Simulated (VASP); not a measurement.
Set up this calculation in VASP 6.6.1, as the native input.

| Quantity | Value |
| --- | --- |
| Task | single point |
| Functional | r2SCAN |
| Dispersion | rVV10 |
| Potentials or basis | VASP PAW PBE potentials, release 64 (Si, H, O, C) |
| Cutoff | 400 eV |
| k mesh | 1 × 1 × 1 |
| Occupations | gaussian, width 0.05 eV |
| Spin | no spin polarisation |
| Further INCAR settings | LREAL = Auto; ALGO = Normal; EDIFF = 1e-06; ISYM = 0 |

The structure of Si48H20CO lies in POSCAR:

```
Si48H20CO                               
1.0
    7.6805938572      7.6805938572      0.0000000000
   -7.6805938572      7.6805938572      0.0000000000
    0.0000000000      0.0000000000     23.4276500000
  Si              H               O               C             
    48    20     1     1
Selective dynamics
Direct
     0.6991735274118493    0.2978477676100240    0.4071988665935928   T   T   T
     0.8204219565580479    0.6806172272574981    0.4100118806066381   T   T   T
     0.0598126555918883    0.9444495169679610    0.4075472757816078   T   T   T
     0.3054462669530840    0.1921956969398284    0.4305821355387816   T   T   T
     0.9675310919302207    0.5369599498551669    0.4405646636780881   T   T   T
     0.2116198259699090    0.7885167850333075    0.4252553166152719   T   T   T
     0.4610725065145391    0.0325526023615692    0.4447911225551132   T   T   T
     0.5518386905718070    0.4453630801938632    0.4158140553509665   T   T   T
     0.8799214080797513    0.3903670786023178    0.3769619237725223   T   T   T
     0.8760708408557800    0.8731304773568986    0.3740014898272674   T   T   T
     0.1356807884313415    0.1276497079628189    0.3748433884626460   T   T   T
     0.3744886518809961    0.3638754173757234    0.3769673012854752   T   T   T
     0.1145294330588380    0.6256981888951565    0.3772851286326128   T   T   T
     0.3747534490883718    0.8891551620028686    0.3788440561879637   T   T   T
     0.6044233846119252    0.1175127920897972    0.3787491470951946   T   T   T
     0.6273357531601340    0.6223390675083461    0.3751735719772950   T   T   T
     0.0006413080021050    0.2533318059645049    0.3223385848368288   T   T   T
     0.0051319675822736    0.7487002172410389    0.3125979498808309   T   T   T
     0.2511263948417652    0.9968195004590497    0.3139295281023165   T   T   T
     0.4986994343784642    0.2489382032576471    0.3148801756035758   T   T   T
     0.2480652289483416    0.4988446544685745    0.3239131277732410   T   T   T
     0.4974001488204587    0.7552319255552563    0.3233123907047707   T   T   T
     0.7432232231697118    0.0024775377793506    0.3221763140199232   T   T   T
     0.7508986602698252    0.4987612831413227    0.3132920748659944   T   T   T
     0.8729583658517174    0.1268344428731762    0.2644759849539807   T   T   T
     0.8764336936661381    0.6252886553558094    0.2573548775094436   T   T   T
     0.1250462363606273    0.8771157968336418    0.2567768731348263   T   T   T
     0.3744563533785564    0.1239449265006423    0.2576327515270828   T   T   T
     0.1261140529348215    0.3754316805637226    0.2627197853069986   T   T   T
     0.3740149213463381    0.6256735801502272    0.2649932454685271   T   T   T
     0.6243695842815999    0.8740369344636274    0.2626145279246331   T   T   T
     0.6218727698016862    0.3751215016966064    0.2584923725633412   T   T   T
     0.7499322562911143    0.2499061106415308    0.2029967085856880   T   T   T
     0.7488766895849467    0.7512232320560575    0.2023333410059613   T   T   T
     0.9965096927046991    0.0035791090232816    0.2028589181942799   T   T   T
     0.2488688137274015    0.2511118264551374    0.2023223896081842   T   T   T
     0.0023873370533641    0.4983953863794842    0.2020613299048198   T   T   T
     0.2515333993752213    0.7484449816658325    0.2027690242678564   T   T   T
     0.5011532553469205    0.9980156499119032    0.2020802447703769   T   T   T
     0.4968939065189450    0.5028511331451959    0.2031300219157142   T   T   T
     0.8750000000000000    0.3750000000000000    0.1455075519999980   F   F   F
     0.8750000000000000    0.8750000000000000    0.1455075519999980   F   F   F
     0.1250000000000000    0.1250000000000000    0.1455075519999980   F   F   F
     0.3750000000000000    0.3750000000000000    0.1455075519999980   F   F   F
     0.1250000000000000    0.6250000000000000    0.1455075519999980   F   F   F
     0.3750000000000000    0.8750000000000000    0.1455075519999980   F   F   F
     0.6250000000000000    0.1250000000000000    0.1455075519999980   F   F   F
     0.6250000000000000    0.6250000000000000    0.1455075519999980   F   F   F
     0.9516281893000027    0.2983718106999973    0.1067115139999970   F   F   F
     0.7983718106999973    0.4516281893000027    0.1067115139999970   F   F   F
     0.9516281893000027    0.7983718106999973    0.1067115139999970   F   F   F
     0.7983718106999973    0.9516281893000027    0.1067115139999970   F   F   F
     0.2016281893000027    0.0483718106999973    0.1067115139999970   F   F   F
     0.0483718106999973    0.2016281893000027    0.1067115139999970   F   F   F
     0.4516281893000027    0.2983718106999973    0.1067115139999970   F   F   F
     0.2983718106999973    0.4516281893000027    0.1067115139999970   F   F   F
     0.2016281893000027    0.5483718106999973    0.1067115139999970   F   F   F
     0.0483718106999973    0.7016281893000027    0.1067115139999970   F   F   F
     0.4516281893000027    0.7983718106999973    0.1067115139999970   F   F   F
     0.2983718106999973    0.9516281893000027    0.1067115139999970   F   F   F
     0.7016281893000027    0.0483718106999973    0.1067115139999970   F   F   F
     0.5483718106999973    0.2016281893000027    0.1067115139999970   F   F   F
     0.7016281893000027    0.5483718106999973    0.1067115139999970   F   F   F
     0.5483718106999973    0.7016281893000027    0.1067115139999970   F   F   F
     0.2132164232276467    0.7956678070065649    0.5800611566617233   T   T   T
     0.2073364806763729    0.9299162060905242    0.5357081922973281   T   T   T
     0.0780499893760920    0.8269100286974220    0.5386654395509850   T   T   T
     0.2556287902173000    0.2355442031403701    0.4870345998038423   T   T   T
     0.2314844943234328    0.7599141669124194    0.4944421745043169   T   T   T
     0.1796030260765480    0.8324782332792257    0.5392686902266967   T   T   T
```

The cell was built by a generator and needn't be a form met in nature.

These files were run (other wordings do the same):

INCAR

```
PREC = Accurate
ENCUT = 400
EDIFF = 1E-6
ISMEAR = 0
SIGMA = 0.05
LREAL = Auto
LASPH = True
NELM = 100
ALGO = Normal
ISIF = 2
LWAVE = False
LCHARG = False
METAGGA = R2SCAN
LMIXTAU = True
LUSE_VDW = True
IVDW_NL = 2
BPARAM = 11.95
CPARAM = 0.0093
ISYM = 0
LUSENCCL = False
```

KPOINTS

```
regular mesh
0
Gamma
  1 1 1
```

Potentials or basis: VASP PAW PBE potentials, release 64 (Si, H, O, C).

Command:

```sh
$ cat potpaw_PBE.64/Si/POTCAR potpaw_PBE.64/H/POTCAR potpaw_PBE.64/O/POTCAR potpaw_PBE.64/C/POTCAR > POTCAR
$ mpirun -np 1 vasp_gam > vasp.out
```

It gave:

```yaml
Largest_force: 0.479 eV/Å
Band_gap_on_the_k_mesh: 0.54 eV, direct
```

Caveat: the PAW data sets were made with another functional, which shifts forces and pressure a little.

It took 21 min on 1 × NVIDIA H100 80GB with 1 thread of AMD EPYC 7R13 Processor (Zen 3) (shared host), peak memory 2.3 GiB.
